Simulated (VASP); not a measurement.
# HoN (Fm-3m) in VASP: further runs

Runs on HoN. Level: r2SCAN. Tasks: single point.

Program: VASP 6.6.1. These are calculated values, not measurements. Logs are shortened: lines on timing, memory, paths and dates and some standing lists are left out, and cuts for length are marked.

## 1. The cell of the first run

Symmetry: Fm-3m, No. 225, cubic system. Conventional cell: a = 4.874 Å, b = 4.874 Å, c = 4.874 Å, α = 90.00°, β = 90.00°, γ = 90.00°. Within 3.2 Å of Ho (site symmetry m-3m) lie 6 N at 2.44 Å. Within 3.2 Å of N (site symmetry m-3m) lie 6 Ho at 2.44 Å.

## 2. Single point, r2SCAN

POSCAR

```
HoN
1.0
    4.8740000000      0.0000000000      0.0000000000
    0.0000000000      4.8740000000      0.0000000000
    0.0000000000      0.0000000000      4.8740000000
Ho N
4 4
Direct
    0.0000000000      0.0000000000      0.0000000000
    0.0000000000      0.5000000000      0.5000000000
    0.5000000000      0.0000000000      0.5000000000
    0.5000000000      0.5000000000      0.0000000000
    0.5000000000      0.5000000000      0.5000000000
    0.5000000000      0.0000000000      0.0000000000
    0.0000000000      0.5000000000      0.0000000000
    0.0000000000      0.0000000000      0.5000000000
```

INCAR.step1

```
SYSTEM = HoN
ALGO = Normal
EDIFF = 1E-5
ENCUT = 800
GGA = PE
GGA_COMPAT = .False.
ISMEAR = -1
LASPH = .True.
LCHARG = .False.
LMAXMIX = 6
LREAL = .False.
LWAVE = .True.
NBANDS = 62
NELM = 200
PREC = Accurate
SIGMA = 0.1
```

INCAR.step2

```
SYSTEM = HoN
ALGO = Normal
EDIFF = 1E-6
ENCUT = 800
GGA_COMPAT = .False.
ISIF = 2
ISMEAR = -1
ISTART = 1
LASPH = .True.
LCHARG = .False.
LMAXMIX = 6
LMIXTAU = .True.
LREAL = .False.
LWAVE = .False.
METAGGA = R2SCAN
NBANDS = 62
NELM = 200
PREC = Accurate
SIGMA = 0.1
```

KPOINTS

```
k-points
0
Gamma
  1 1 1
  0 0 0
```

Potentials or basis: VASP PAW PBE potentials, release 64 (Ho, N).

The run is started by

```
$ cat potpaw_PBE.64/Ho/POTCAR potpaw_PBE.64/N/POTCAR > POTCAR
$ cp INCAR.step1 INCAR
$ mpirun -np 1 vasp_gam > vasp.out
$ cp INCAR.step2 INCAR
$ mpirun -np 1 vasp_gam > vasp.out
```

OUTCAR:

```text
SYSTEM = HoN
   EDIFF = 1E-6
   ENCUT = 800
   ISIF = 2
   ISMEAR = -1
   ISTART = 1
   LASPH = .True.
   LREAL = .False.
   METAGGA = R2SCAN
   NELM = 200
   PREC = Accurate

 ion  position               nearest neighbor table
   1  0.000  0.000  0.000-   6 2.44   7 2.44   8 2.44   8 2.44   7 2.44   6 2.44   2 3.45   3 3.45
                             2 3.45   2 3.45   4 3.45   3 3.45   2 3.45   3 3.45   4 3.45   4 3.45
   2  0.000  0.500  0.500-   5 2.44   7 2.44   8 2.44   7 2.44   8 2.44   5 2.44   1 3.45   4 3.45
                             1 3.45   1 3.45   3 3.45   3 3.45   1 3.45   3 3.45   4 3.45   4 3.45
   3  0.500  0.000  0.500-   5 2.44   6 2.44   8 2.44   6 2.44   5 2.44   8 2.44   1 3.45   4 3.45
                             1 3.45   2 3.45   4 3.45   2 3.45   4 3.45   1 3.45   2 3.45   4 3.45
   4  0.500  0.500  0.000-   5 2.44   6 2.44   7 2.44   5 2.44   6 2.44   7 2.44   2 3.45   3 3.45
                             1 3.45   1 3.45   3 3.45   2 3.45   3 3.45   1 3.45   2 3.45   3 3.45
   5  0.500  0.500  0.500-   2 2.44   3 2.44   4 2.44   4 2.44   3 2.44   2 2.44
   6  0.500  0.000  0.000-   1 2.44   3 2.44   4 2.44   3 2.44   4 2.44   1 2.44
   7  0.000  0.500  0.000-   1 2.44   2 2.44   4 2.44   2 2.44   1 2.44   4 2.44
   8  0.000  0.000  0.500-   1 2.44   2 2.44   3 2.44   1 2.44   2 2.44   3 2.44

  LATTYP: Found a simple cubic cell.
 ALAT       =     4.8740000000

  Lattice vectors:

 A1 = (   4.8740000000,   0.0000000000,   0.0000000000)
 A2 = (   0.0000000000,   4.8740000000,   0.0000000000)
 A3 = (   0.0000000000,   0.0000000000,   4.8740000000)

Analysis of symmetry for initial positions (statically):
=====================================================================
 Subroutine PRICEL returns following result:

  LATTYP: Found a face centered cubic cell.
 ALAT       =     4.8740000000

  Lattice vectors:

 A1 = (   2.4370000000,  -2.4370000000,   0.0000000000)
 A2 = (   2.4370000000,   0.0000000000,   2.4370000000)
 A3 = (   0.0000000000,  -2.4370000000,   2.4370000000)

   4 primitive cells build up your supercell.

 Routine SETGRP: Setting up the symmetry group for a
 simple cubic supercell.

 Subroutine GETGRP returns: Found 48 space group operations
 (whereof 48 operations were pure point group operations)
 out of a pool of 48 trial point group operations.

The static configuration has the point symmetry O_h .

Analysis of symmetry for dynamics (positions and initial velocities):
=====================================================================
 Subroutine PRICEL returns following result:

  LATTYP: Found a face centered cubic cell.
 ALAT       =     4.8740000000

  Lattice vectors:

 A1 = (   2.4370000000,  -2.4370000000,   0.0000000000)
 A2 = (   2.4370000000,   0.0000000000,   2.4370000000)
 A3 = (   0.0000000000,  -2.4370000000,   2.4370000000)

   4 primitive cells build up your supercell.

 Routine SETGRP: Setting up the symmetry group for a
 simple cubic supercell.

 Subroutine GETGRP returns: Found 48 space group operations
 (whereof 48 operations were pure point group operations)
 out of a pool of 48 trial point group operations.

The dynamic configuration has the point symmetry O_h .

 Subroutine INISYM returns: Found 48 space group operations
 (whereof 48 operations are pure point group operations),
 and found     4 'primitive' translations

----------------------------------------------------------------------------------------

                                     Primitive cell

  volume of cell :      28.9465

  direct lattice vectors                    reciprocal lattice vectors
     2.437000000 -2.437000000  0.000000000     0.205170291 -0.205170291 -0.205170291
     2.437000000  0.000000000  2.437000000     0.205170291  0.205170291  0.205170291
     0.000000000 -2.437000000  2.437000000    -0.205170291 -0.205170291  0.205170291

  length of vectors
     3.446438452  3.446438452  3.446438452     0.355365369  0.355365369  0.355365369

  position of ions in fractional coordinates (direct lattice)
     0.000000000  0.000000000  0.000000000
     0.500000000  0.500000000  0.500000000

  ion indices of the primitive-cell ions
   primitive index   ion index
                 1           1
                 2           7

----------------------------------------------------------------------------------------

 KPOINTS: k-points

Automatic generation of k-mesh.
 Grid dimensions read from file:
 generate k-points for:    1    1    1

 Generating k-lattice:

  Cartesian coordinates                     Fractional coordinates (reciprocal lattice)
     0.205170291  0.000000000  0.000000000     1.000000000  0.000000000  0.000000000
     0.000000000  0.205170291  0.000000000     0.000000000  1.000000000  0.000000000
     0.000000000  0.000000000  0.205170291     0.000000000  0.000000000  1.000000000

  Length of vectors
     0.205170291  0.205170291  0.205170291

  Shift w.r.t. Gamma in fractional coordinates (k-lattice)
     0.000000000  0.000000000  0.000000000

 Subroutine IBZKPT returns following result:
 ===========================================

 Found      1 irreducible k-points:

 Following reciprocal coordinates:
            Coordinates               Weight
  0.000000  0.000000  0.000000      1.000000
   k-points           NKPTS =      1   k-points in BZ     NKDIM =      1   number of bands    NBANDS=     62
   number of dos      NEDOS =    301   number of ions     NIONS =      8
   total plane-waves  NPLWV = 110592
   dimension x,y,z NGX =    48 NGY =   48 NGZ =   48
   dimension x,y,z NGXF=    96 NGYF=   96 NGZF=   96
   ions per type =               4   4
   NGX,Y,Z   is equivalent  to a cutoff of  16.37, 16.37, 16.37 a.u.
   NGXF,Y,Z  is equivalent  to a cutoff of  32.74, 32.74, 32.74 a.u.
 SYSTEM =  HoN
   PREC   = accura    normal or accurate (medium, high low for compatibility)
   ISTART =      1    job   : 0-new  1-cont  2-samecut
   ICHARG =      0    charge: 1-file 2-atom 10-const
   ISPIN  =      1    spin polarized calculation?
   LNONCOLLINEAR =      F non collinear calculations
   LSORBIT =      F    spin-orbit coupling
   LASPH  =      T    aspherical Exc in radial PAW
   ENCUT  =  800.0 eV  58.80 Ry    7.67 a.u.  11.24 11.24 11.24*2*pi/ulx,y,z
   NELM   =    200;   NELMIN=  2; NELMDL=  0     # of ELM steps
   EDIFF  = 0.1E-05   stopping-criterion for ELM
   LREAL  =      F    real-space projection
   EDIFFG = 0.1E-04   stopping-criterion for IOM
   NSW    =      0    number of steps for IOM
   IBRION =     -1    ionic relax: 0-MD 1-quasi-New 2-CG
   NFREE  =      0    steps in history (QN), initial steepest desc. (CG)
   ISIF   =      2    stress and relaxation
   ISYM   =      2    0-nonsym 1-usesym 2-fastsym
   POTIM  = 0.5000    time-step for ionic-motion
   TEBEG  =    0.0;   TEEND  =   0.0 temperature during run
   PSTRESS=    0.0 pullay stress
   NELECT =     104.0000    total number of electrons
   NUPDOWN=      -1.0000    fix difference up-down
   EMIN   =  10.00;   EMAX   =-10.00  energy-range for DOS
   EFERMI =   0.00;   METHOD = LEGACY
   ISMEAR =    -1;   SIGMA  =   0.10  broadening in eV -4-tet -1-fermi 0-gaus
   EFERMI_NEDOS =   21; number of points for ismear=-14 and -15
   IALGO  =     38    algorithm
   IMIX   =      4    mixing-type and parameters
     AMIX     =   0.40;   BMIX     =  1.00
     AMIX_MAG =   1.60;   BMIX_MAG =  1.00
  volume/ion in A,a.u.               =      14.47        97.67
  Fermi-wavevector in a.u.,A,eV,Ry     =   1.579551  2.984919 33.946298  2.494983
  Thomas-Fermi vector in A             =   2.679913
   LORBIT       =      0    0 simple, 1 ext, 2 COOP (PROOUT), +10 PAW based schemes
   METAGGA = R2SCAN    functional components
   LHFCALC =     F    Hartree Fock is set to
   AEXX    =    0.0000 exact exchange contribution
   IVDW    =     0    specifies the selected vdW correction
   LEPSILON=     F    determine dielectric tensor
   LRPA    =     F    only Hartree local field effects (RPA)
 non-spin polarized calculation
  energy-cutoff  :      800.00
  volume of cell :      115.79
 maximum number of plane-waves:      3016
 NGX is ok and might be reduce to    48
   NGX = 23   NGY = 23   NGZ = 23

 number of electron     103.9999985 magnetization

 Free energy of the ion-electron system (eV)
  ---------------------------------------------------
  ext. energy  EPLUGINS =         0.00000000
  ---------------------------------------------------
  free energy    TOTEN  =      -160.88677445 eV

  energy without entropy =     -159.40067117  energy(sigma->0) =     -160.14372281

 E-fermi :   3.9813     XC(G=0): -12.6327

 val. band max:        3.9618582410   @ k =   0.0000   0.0000   0.0000
 cond. band min:       3.9997207883   @ k =   0.0000   0.0000   0.0000
 fundamental gap:      0.0378625473
 Fermi energy:         3.9813209386

 k-point     1 :       0.0000    0.0000    0.0000
  band No.  band energies     occupation
      1     -44.0215      2.00000
      2     -43.9104      2.00000
      3     -43.9104      2.00000
      4     -43.9104      2.00000
      5     -19.1469      2.00000
      6     -19.1468      2.00000
[... 54 lines left out ...]
     61       4.6275      0.00312
     62       4.6275      0.00312

------------------------ aborting loop because EDIFF is reached ----------------------------------------

  FORCE on cell =-STRESS in cart. coord.  units (eV):
  Direction    XX          YY          ZZ          XY          YZ          ZX
  --------------------------------------------------------------------------------------
  -------------------------------------------------------------------------------------
  Total       11.1549969     11.1549969     11.1549969      0.0000000      0.0000000      0.0000000
  in kB      154.3559810    154.3559810    154.3559810      0.0000000      0.0000000      0.0000000
  external PRESSURE =     154.3559810 kB  Pullay stress =       0.0000000 kB

 VOLUME and BASIS-vectors are now :
 -----------------------------------------------------------------------------
  energy-cutoff  :      800.00
  volume of cell :      115.79
      direct lattice vectors                 reciprocal lattice vectors
     4.874000000  0.000000000  0.000000000     0.205170291  0.000000000  0.000000000
     0.000000000  4.874000000  0.000000000     0.000000000  0.205170291  0.000000000
     0.000000000  0.000000000  4.874000000     0.000000000  0.000000000  0.205170291

 POSITION                                       TOTAL-FORCE (eV/Angst)
 -----------------------------------------------------------------------------------
      0.00000      0.00000      0.00000         0.000000      0.000000     -0.000000
      0.00000      2.43700      2.43700         0.000000      0.000000     -0.000000
      2.43700      0.00000      2.43700        -0.000000     -0.000000     -0.000000
      2.43700      2.43700      0.00000        -0.000000     -0.000000      0.000000
      2.43700      2.43700      2.43700         0.000000      0.000000     -0.000000
      2.43700      0.00000      0.00000         0.000000      0.000000     -0.000000
      0.00000      2.43700      0.00000         0.000000      0.000000     -0.000000
      0.00000      0.00000      2.43700         0.000000     -0.000000      0.000000
 -----------------------------------------------------------------------------------
    total drift:                                0.000000      0.000000     -0.000000

  FREE ENERGIE OF THE ION-ELECTRON SYSTEM (eV)
  ---------------------------------------------------
  free  energy   TOTEN  =      -160.8867744479 eV

  energy  without entropy=     -159.4006711684  energy(sigma->0) =     -160.14372281
```

Run time: 11 min. Hardware: 1 thread of Intel Xeon Platinum 8375C at 2.90GHz (Ice Lake), shared host; peak memory 0.37 GiB.

Results:

```yaml
Free_energy: -160.8868 eV
Pressure: 15.4 GPa
Band_gap_on_the_k_mesh: zero (filled and empty bands touch)
```

Caveat: the k points lie up to 1.29 Å⁻¹ apart, too coarse for converged energies, forces and pressures; the PAW data sets were made with another functional, which shifts forces and pressure a little; spin-orbit coupling is left out, which moves the levels of the heavy elements; the run has no spin polarisation; semilocal functionals describe open f shells poorly, which spoils levels, moments and volumes. With open d or f shells a metallic result of r2SCAN can be an artefact of self-interaction; +U or a hybrid may open a gap.

## 3. Single point, r2SCAN

POSCAR is that of step 2.

INCAR.step1

```
PREC = Accurate
ENCUT = 800
ISMEAR = -1
SIGMA = 0.1
LREAL = F
LASPH = T
NELM = 200
NBANDS = 62
GGA = PE
ALGO = Normal
EDIFF = 1E-5
LWAVE = T
LCHARG = F
GGA_COMPAT = F
LMAXMIX = 6
```

INCAR.step2

```
PREC = Accurate
ENCUT = 800
EDIFF = 1E-6
ISMEAR = -1
SIGMA = 0.1
LREAL = F
LASPH = T
NELM = 200
ALGO = Normal
ISIF = 2
LWAVE = F
LCHARG = F
METAGGA = R2SCAN
LMIXTAU = T
NBANDS = 62
ISTART = 1
GGA_COMPAT = F
LMAXMIX = 6
```

KPOINTS

```
regular mesh
0
Gamma
  1 1 1
```

Potentials or basis: VASP PAW PBE potentials, release 64 (Ho, N).

The run is started by

```
$ cat potpaw_PBE.64/Ho/POTCAR potpaw_PBE.64/N/POTCAR > POTCAR
$ cp INCAR.step1 INCAR
$ mpirun -np 1 vasp_gam > vasp.out
$ cp INCAR.step2 INCAR
$ mpirun -np 1 vasp_gam > vasp.out
```

Wall time 11 min (1 thread of Intel Xeon Platinum 8375C at 2.90GHz (Ice Lake), shared host); peak memory 0.37 GiB.

The run converged. Its results:

```
Free energy            : -160.8868 eV
Pressure               : 15.4 GPa
Band gap on the k mesh : zero (filled and empty bands touch)
```

Levels at points of the mesh, in eV from the Fermi level:
```csv
k point,band 47,band 48,band 49,band 50,band 51,band 52,band 53,band 54,band 55,band 56
"(0.00, 0.00, 0.00)",-0.47,-0.26,-0.02,-0.02,-0.02,0.02,0.02,0.02,0.15,0.15
```

Caveat: the k points lie up to 1.29 Å⁻¹ apart, too coarse for converged energies, forces and pressures; the PAW data sets were made with another functional, which shifts forces and pressure a little; spin-orbit coupling is left out, which moves the levels of the heavy elements; the run has no spin polarisation; semilocal functionals describe open f shells poorly, which spoils levels, moments and volumes. Spin polarisation is off, so any magnetic state and its effect on volume and gap are missing.

## 4. Single point, r2SCAN

Edit POSCAR of step 3 so:

```diff
@@ -2,5 +2,5 @@
 1.0
-    4.8740000000      0.0000000000      0.0000000000
-    0.0000000000      4.8740000000      0.0000000000
-    0.0000000000      0.0000000000      4.8740000000
+    4.8740014622      0.0000000000      0.0000000000
+    0.0000000000      4.8740014622      0.0000000000
+    0.0000000000      0.0000000000      4.8740014622
 Ho N
```

INCAR.step1

```
SYSTEM = HoN
PREC = Accurate
ENCUT = 800
ISMEAR = -1
SIGMA = 0.1
LREAL = .FALSE.
LASPH = .TRUE.
NELM = 200
NBANDS = 62
GGA = PE
ALGO = Normal
EDIFF = 1E-5
LWAVE = .TRUE.
LCHARG = .FALSE.
GGA_COMPAT = .FALSE.
LMAXMIX = 6
```

INCAR.step2

```
SYSTEM = HoN
PREC = Accurate
ENCUT = 800
EDIFF = 1E-6
ISMEAR = -1
SIGMA = 0.1
LREAL = .FALSE.
LASPH = .TRUE.
NELM = 200
ALGO = Normal
ISIF = 2
LWAVE = .FALSE.
LCHARG = .FALSE.
METAGGA = R2SCAN
LMIXTAU = .TRUE.
NBANDS = 62
ISTART = 1
GGA_COMPAT = .FALSE.
LMAXMIX = 6
```

KPOINTS

```
Automatic mesh
0
G
  1 1 1
  0 0 0
```

The run is started by

```
$ cat potpaw_PBE.64/Ho/POTCAR potpaw_PBE.64/N/POTCAR > POTCAR
$ cp INCAR.step1 INCAR
$ mpirun -np 1 vasp_gam > vasp.out
$ cp INCAR.step2 INCAR
$ mpirun -np 1 vasp_gam > vasp.out
```

Run time: 7.4 min. Hardware: 1 thread of Intel Xeon Platinum 8375C at 2.90GHz (Ice Lake), shared host; peak memory 0.36 GiB.

It converged, with:

```yaml
Free_energy: -160.8868 eV
Pressure: 15.4 GPa
Band_gap_on_the_k_mesh: zero (filled and empty bands touch)
```

Levels at points of the mesh, in eV from the Fermi level:
| k point | band 48 | band 49 | band 50 | band 51 | band 52 | band 53 | band 54 | band 55 |
| --- | --- | --- | --- | --- | --- | --- | --- | --- |
| (0.00, 0.00, 0.00) | -0.26 | -0.02 | -0.02 | -0.02 | 0.02 | 0.02 | 0.02 | 0.15 |

Caveat: the k points lie up to 1.29 Å⁻¹ apart, too coarse for converged energies, forces and pressures; the PAW data sets were made with another functional, which shifts forces and pressure a little; spin-orbit coupling is left out, which moves the levels of the heavy elements; the run has no spin polarisation; semilocal functionals describe open f shells poorly, which spoils levels, moments and volumes. With open d or f shells a metallic result of r2SCAN can be an artefact of self-interaction; +U or a hybrid may open a gap.

## 5. Single point, r2SCAN

Edit POSCAR of step 4 so:

```diff
@@ -2,5 +2,5 @@
 1.0
-    4.8740014622      0.0000000000      0.0000000000
-    0.0000000000      4.8740014622      0.0000000000
-    0.0000000000      0.0000000000      4.8740014622
+    4.8740029244      0.0000000000      0.0000000000
+    0.0000000000      4.8740029244      0.0000000000
+    0.0000000000      0.0000000000      4.8740029244
 Ho N
```

INCAR.step1

```
PREC = Accurate
ENCUT = 800
ISMEAR = -1
SIGMA = 0.1
LREAL = False
LASPH = True
NELM = 200
NBANDS = 62
GGA = PE
ALGO = Normal
EDIFF = 1E-5
LWAVE = True
LCHARG = False
GGA_COMPAT = False
LMAXMIX = 6
```

INCAR.step2

```
PREC = Accurate
ENCUT = 800
EDIFF = 1E-6
ISMEAR = -1
SIGMA = 0.1
LREAL = False
LASPH = True
NELM = 200
ALGO = Normal
ISIF = 2
LWAVE = False
LCHARG = True
METAGGA = R2SCAN
LMIXTAU = True
LELF = True
LVHAR = True
NBANDS = 62
ISTART = 1
GGA_COMPAT = False
LMAXMIX = 6
```

KPOINTS

```
regular mesh
0
Gamma
  1 1 1
```

The run is started by

```
$ cat potpaw_PBE.64/Ho/POTCAR potpaw_PBE.64/N/POTCAR > POTCAR
$ cp INCAR.step1 INCAR
$ mpirun -np 1 vasp_gam > vasp.out
$ cp INCAR.step2 INCAR
$ mpirun -np 1 vasp_gam > vasp.out
```

It took 11 min on 1 thread of Intel Xeon Platinum 8375C at 2.90GHz (Ice Lake), shared host; peak memory 0.37 GiB.

It converged, with:

```
Free energy            : -160.8868 eV
Pressure               : 15.4 GPa
Band gap on the k mesh : zero (filled and empty bands touch)
```

Levels at points of the mesh, in eV from the Fermi level:
```tsv
k point	band 49	band 50	band 51	band 52	band 53	band 54
(0.00, 0.00, 0.00)	-0.02	-0.02	-0.02	0.02	0.02	0.02
```

Caveat: the k points lie up to 1.29 Å⁻¹ apart, too coarse for converged energies, forces and pressures; the PAW data sets were made with another functional, which shifts forces and pressure a little; spin-orbit coupling is left out, which moves the levels of the heavy elements; the run has no spin polarisation; semilocal functionals describe open f shells poorly, which spoils levels, moments and volumes. With open d or f shells a metallic result of r2SCAN can be an artefact of self-interaction; +U or a hybrid may open a gap.

The gap in the log of VASP goes by the Fermi energy; the results here count the filled bands.